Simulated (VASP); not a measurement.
# TaNi in VASP: single point with PBE

Aim: the single point of TaNi with PBE.

All numbers are computed with VASP 6.6.1; they aren't measurements. Logs are shortened: lines on timing, memory, paths and dates and some standing lists are left out, and cuts for length are marked.

**1. The cell of the first run**

The typed cell holds 4 atoms: a = 3.209 Å, b = 3.209 Å, c = 5.177 Å, α = 90.00°, β = 90.00°, γ = 120.00°.

**2. Single point, PBE**

Contents of INCAR:

```
PREC = Accurate
ENCUT = 600
EDIFF = 1E-6
ISMEAR = -1
SIGMA = 0.1
LREAL = F
LASPH = T
NELM = 120
ALGO = Normal
ISIF = 2
LWAVE = F
LCHARG = T
GGA = PE
LELF = T
LVHAR = T
NBANDS = 29
GGA_COMPAT = F
```

Contents of KPOINTS:

```
regular mesh
0
Gamma
  12 12 7
```

Contents of POSCAR:

```
TaNi
1.0
    3.2086590000      0.0000000000      0.0000000000
   -1.6043290000      2.7787850000      0.0000000000
    0.0000000000      0.0000000000      5.1772260000
Ni Ta
2 2
Direct
    0.3333000000      0.6667000000      0.2500000000
    0.6666000000      0.3333000000      0.7500000000
    0.0000000000      0.0000000000      0.0000000000
    0.0000000000      0.0000000000      0.5000000000
```

Potentials or basis: VASP PAW PBE potentials, release 64 (Ni, Ta_pv).

The run is started by

```console
$ cat potpaw_PBE.64/Ni/POTCAR potpaw_PBE.64/Ta_pv/POTCAR > POTCAR
$ mpirun -np 1 vasp_std > vasp.out
```

OUTCAR:

```text
PREC = Accurate
   ENCUT = 600
   EDIFF = 1E-6
   ISMEAR = -1
   LREAL = F
   LASPH = T
   NELM = 120
   ISIF = 2
   GGA = PE

 ion  position               nearest neighbor table
   1  0.333  0.667  0.250-   3 2.26   4 2.26   3 2.26   4 2.26   3 2.26   4 2.26
   2  0.667  0.333  0.750-   3 2.26   4 2.26   3 2.26   4 2.26   3 2.26   4 2.26
   3  0.000  0.000  0.000-   1 2.26   2 2.26   2 2.26   1 2.26   1 2.26   2 2.26   4 2.59   4 2.59

   4  0.000  0.000  0.500-   1 2.26   2 2.26   2 2.26   1 2.26   1 2.26   2 2.26   3 2.59   3 2.59

  LATTYP: Found a hexagonal cell.
 ALAT       =     3.2086590000
 C/A-ratio  =     1.6135170487

  Lattice vectors:

 A1 = (   3.2086590000,   0.0000000000,   0.0000000000)
 A2 = (  -1.6043290000,   2.7787850000,   0.0000000000)
 A3 = (   0.0000000000,   0.0000000000,   5.1772260000)

Analysis of symmetry for initial positions (statically):
=====================================================================
 Subroutine PRICEL returns:
 Original cell was already a primitive cell.

 Routine SETGRP: Setting up the symmetry group for a
 hexagonal supercell.

 Subroutine GETGRP returns: Found  4 space group operations
 (whereof  2 operations were pure point group operations)
 out of a pool of 24 trial point group operations.

The static configuration has the point symmetry C_2 .
 The point group associated with its full space group is C_2v.

Analysis of symmetry for dynamics (positions and initial velocities):
=====================================================================
 Subroutine PRICEL returns:
 Original cell was already a primitive cell.

 Routine SETGRP: Setting up the symmetry group for a
 hexagonal supercell.

 Subroutine GETGRP returns: Found  4 space group operations
 (whereof  2 operations were pure point group operations)
 out of a pool of 24 trial point group operations.

The dynamic configuration has the point symmetry C_2 .
 The point group associated with its full space group is C_2v.

 Subroutine INISYM returns: Found  4 space group operations
 (whereof  2 operations are pure point group operations),
 and found     1 'primitive' translations

----------------------------------------------------------------------------------------

                                     Primitive cell

  volume of cell :      46.1610

  direct lattice vectors                    reciprocal lattice vectors
     3.208659000  0.000000000  0.000000000     0.311656677  0.179934700  0.000000000
    -1.604329000  2.778785000  0.000000000     0.000000000  0.359869511  0.000000000
     0.000000000  0.000000000  5.177226000     0.000000000  0.000000000  0.193153631

  length of vectors
     3.208659000  3.208662902  5.177226000     0.359869949  0.359869511  0.193153631

  position of ions in fractional coordinates (direct lattice)
     0.333300000  0.666700000  0.250000000
     0.666600000  0.333300000  0.750000000
     0.000000000  0.000000000  0.000000000
     0.000000000  0.000000000  0.500000000

  ion indices of the primitive-cell ions
   primitive index   ion index
                 1           1
                 2           2
                 3           3
                 4           4

----------------------------------------------------------------------------------------

 KPOINTS: regular mesh

Automatic generation of k-mesh.
 Grid dimensions read from file:
 generate k-points for:   12   12    7

 Generating k-lattice:

  Cartesian coordinates                     Fractional coordinates (reciprocal lattice)
     0.025971390  0.014994558  0.000000000     0.083333333 -0.000000000  0.000000000
     0.000000000  0.029989126  0.000000000     0.000000000  0.083333333  0.000000000
     0.000000000  0.000000000  0.027593376     0.000000000  0.000000000  0.142857143

  Length of vectors
     0.029989162  0.029989126  0.027593376

  Shift w.r.t. Gamma in fractional coordinates (k-lattice)
     0.000000000  0.000000000  0.000000000

 Subroutine IBZKPT returns following result:
 ===========================================

 Found    172 irreducible k-points:

 Following reciprocal coordinates:
            Coordinates               Weight
  0.000000  0.000000  0.000000      1.000000
  0.083333  0.000000  0.000000      4.000000
  0.000000  0.083333  0.000000      2.000000
  0.166667 -0.000000  0.000000      4.000000
  0.000000  0.166667  0.000000      2.000000
  0.250000 -0.000000  0.000000      4.000000
[... 16 lines left out ...]
 -0.083333  0.416667  0.000000      4.000000
 -0.416667  0.333333  0.000000      4.000000
 [... further k-points ...]
   k-points           NKPTS =    172   k-points in BZ     NKDIM =    172   number of bands    NBANDS=     29
   number of dos      NEDOS =    301   number of ions     NIONS =      4
   total plane-waves  NPLWV =  32928
   dimension x,y,z NGX =    28 NGY =   28 NGZ =   42
   dimension x,y,z NGXF=    56 NGYF=   56 NGZF=   84
   ions per type =               2   2
   NGX,Y,Z   is equivalent  to a cutoff of  14.51, 14.51, 13.49 a.u.
   NGXF,Y,Z  is equivalent  to a cutoff of  29.01, 29.01, 26.97 a.u.
 SYSTEM =  unknown system
   PREC   = accura    normal or accurate (medium, high low for compatibility)
   ISTART =      0    job   : 0-new  1-cont  2-samecut
   ICHARG =      2    charge: 1-file 2-atom 10-const
   ISPIN  =      1    spin polarized calculation?
   LNONCOLLINEAR =      F non collinear calculations
   LSORBIT =      F    spin-orbit coupling
   LASPH  =      T    aspherical Exc in radial PAW
   ENCUT  =  600.0 eV  44.10 Ry    6.64 a.u.   6.41  6.41 10.34*2*pi/ulx,y,z
   NELM   =    120;   NELMIN=  2; NELMDL= -5     # of ELM steps
   EDIFF  = 0.1E-05   stopping-criterion for ELM
   LREAL  =      F    real-space projection
   EDIFFG = 0.1E-04   stopping-criterion for IOM
   NSW    =      0    number of steps for IOM
   IBRION =     -1    ionic relax: 0-MD 1-quasi-New 2-CG
   NFREE  =      0    steps in history (QN), initial steepest desc. (CG)
   ISIF   =      2    stress and relaxation
   ISYM   =      2    0-nonsym 1-usesym 2-fastsym
   POTIM  = 0.5000    time-step for ionic-motion
   TEBEG  =    0.0;   TEEND  =   0.0 temperature during run
   PSTRESS=    0.0 pullay stress
   NELECT =      42.0000    total number of electrons
   NUPDOWN=      -1.0000    fix difference up-down
   EMIN   =  10.00;   EMAX   =-10.00  energy-range for DOS
   EFERMI =   0.00;   METHOD = LEGACY
   ISMEAR =    -1;   SIGMA  =   0.10  broadening in eV -4-tet -1-fermi 0-gaus
   EFERMI_NEDOS =   21; number of points for ismear=-14 and -15
   IALGO  =     38    algorithm
   IMIX   =      4    mixing-type and parameters
     AMIX     =   0.40;   BMIX     =  1.00
     AMIX_MAG =   1.60;   BMIX_MAG =  1.00
  volume/ion in A,a.u.               =      11.54        77.88
  Fermi-wavevector in a.u.,A,eV,Ry     =   1.586351  2.997769 34.239205  2.516511
  Thomas-Fermi vector in A             =   2.685676
   LORBIT       =      0    0 simple, 1 ext, 2 COOP (PROOUT), +10 PAW based schemes
   GGA     = PE    functional components
   LHFCALC =     F    Hartree Fock is set to
   AEXX    =    0.0000 exact exchange contribution
   IVDW    =     0    specifies the selected vdW correction
   LEPSILON=     F    determine dielectric tensor
   LRPA    =     F    only Hartree local field effects (RPA)
 non-spin polarized calculation
  energy-cutoff  :      600.00
  volume of cell :       46.16
 maximum number of plane-waves:      1558
 NGX is ok and might be reduce to    28
   NGX = 13   NGY = 13   NGZ = 21

 number of electron      41.9999996 magnetization

 Free energy of the ion-electron system (eV)
  ---------------------------------------------------
  ext. energy  EPLUGINS =         0.00000000
  ---------------------------------------------------
  free energy    TOTEN  =       -27.44378536 eV

  energy without entropy =      -27.30599218  energy(sigma->0) =      -27.37488877

 E-fermi :  10.3487     XC(G=0): -13.9935

 val. band max:       10.3458865587   @ k =   0.0000   0.0000   0.1429
 cond. band min:      10.3549934215   @ k =   0.4167   0.1667   0.2857
 fundamental gap:      0.0091068628
 Fermi energy:        10.3487362319

 k-point     1 :       0.0000    0.0000    0.0000
  band No.  band energies     occupation
      1     -25.1937      2.00000
      2     -23.8808      2.00000
      3     -23.8807      2.00000
      4     -23.6558      2.00000
      5     -23.6557      2.00000
      6     -23.1320      2.00000
[... 21 lines left out ...]
     28      16.2652      0.00000
     29      21.0120      0.00000

 k-point     2 :       0.0833    0.0000    0.0000
  band No.  band energies     occupation
      1     -25.1866      2.00000
      2     -23.9138      2.00000
      3     -23.8866      2.00000
      4     -23.6821      2.00000
      5     -23.6637      2.00000
      6     -23.1315      2.00000
[... 21 lines left out ...]
     28      16.2812      0.00000
     29      21.4221      0.00000

 k-point     3 :       0.0000    0.0833    0.0000
  band No.  band energies     occupation
      1     -25.1866      2.00000
      2     -23.9138      2.00000
      3     -23.8867      2.00000
      4     -23.6820      2.00000
      5     -23.6638      2.00000
      6     -23.1315      2.00000
[... 21 lines left out ...]
     28      16.2817      0.00000
     29      21.4223      0.00000

 k-point     4 :       0.1667   -0.0000    0.0000
  band No.  band energies     occupation
      1     -25.1675      2.00000
      2     -24.0031      2.00000
      3     -23.9029      2.00000
      4     -23.7535      2.00000
      5     -23.6856      2.00000
      6     -23.1301      2.00000
[... 597 lines left out ...]
     28      16.4759      0.00000
     29      16.5736      0.00000

 k-point    23 :      -0.0833    0.4167    0.0000
  band No.  band energies     occupation
      1     -25.1022      2.00000
      2     -24.2802      2.00000
      3     -23.9805      2.00000
      4     -23.9747      2.00000
      5     -23.7712      2.00000
      6     -23.1252      2.00000
[... 21 lines left out ...]
     28      16.4763      0.00000
     29      16.5736      0.00000

 k-point    24 :      -0.4167    0.3333    0.0000
  band No.  band energies     occupation
      1     -25.1022      2.00000
      2     -24.2803      2.00000
      3     -23.9806      2.00000
      4     -23.9746      2.00000
      5     -23.7711      2.00000
      6     -23.1252      2.00000
[... 21 lines left out ...]
     28      16.4760      0.00000
     29      16.5735      0.00000

 [... further k-points ...]

------------------------ aborting loop because EDIFF is reached ----------------------------------------

  FORCE on cell =-STRESS in cart. coord.  units (eV):
  Direction    XX          YY          ZZ          XY          YZ          ZX
  --------------------------------------------------------------------------------------
  -------------------------------------------------------------------------------------
  Total       32.8732756     32.8636108     41.6517514      0.0000059      0.0000000      0.0000000
  in kB     1140.9797302   1140.6442790   1445.6668267      0.0002052      0.0000000      0.0000000
  external PRESSURE =    1242.4302786 kB  Pullay stress =       0.0000000 kB

 VOLUME and BASIS-vectors are now :
 -----------------------------------------------------------------------------
  energy-cutoff  :      600.00
  volume of cell :       46.16
      direct lattice vectors                 reciprocal lattice vectors
     3.208659000  0.000000000  0.000000000     0.311656677  0.179934700  0.000000000
    -1.604329000  2.778785000  0.000000000     0.000000000  0.359869511  0.000000000
     0.000000000  0.000000000  5.177226000     0.000000000  0.000000000  0.193153631

 POSITION                                       TOTAL-FORCE (eV/Angst)
 -----------------------------------------------------------------------------------
     -0.00016      1.85262      1.29431         0.003175     -0.001735      0.000000
      1.60417      0.92617      3.88292         0.003175      0.001735      0.000000
      0.00000      0.00000      0.00000        -0.003175      0.000000      0.000000
      0.00000      0.00000      2.58861        -0.003175      0.000000      0.000000
 -----------------------------------------------------------------------------------
    total drift:                                0.000003     -0.000000      0.000000

  FREE ENERGIE OF THE ION-ELECTRON SYSTEM (eV)
  ---------------------------------------------------
  free  energy   TOTEN  =       -27.4437853646 eV

  energy  without entropy=      -27.3059921837  energy(sigma->0) =      -27.37488877
```

Wall time 6.7 min (1 thread of Oxide Virtual Turin-like, shared host); peak memory 0.33 GiB.

Results:

```yaml
Free_energy: -27.4438 eV
Pressure: 124.2 GPa
Largest_force: 0.004 eV/Å
Band_gap_on_the_k_mesh: zero (bands 21 and 22 overlap by 1.40 eV)
```

Forces on the atoms (eV/Å):
```
Ni   0.003 -0.002  0.000
Ni   0.003  0.002  0.000
Ta  -0.003  0.000  0.000
Ta  -0.003  0.000  0.000
```

Stress tensor (GPa, compression positive):
```
114.10   0.00   0.00
  0.00 114.06   0.00
  0.00   0.00 144.57
```

Levels at points of the mesh, in eV from the Fermi level:
```tsv
k point	band 18	band 19	band 20	band 21	band 22	band 23	band 24	band 25
(0.00, 0.00, 0.00)	-3.10	-1.73	-1.73	-0.41	-0.06	2.79	2.79	2.86
(0.50, 0.00, 0.00)	-2.91	-1.56	-1.34	-1.17	0.20	2.95	3.15	3.17
(0.00, 0.50, 0.00)	-2.91	-1.55	-1.34	-1.17	0.20	2.95	3.15	3.17
```

Caveat: the stress differs along the axes, from 114 to 145 GPa; spin-orbit coupling is left out, which moves the levels of the heavy elements.
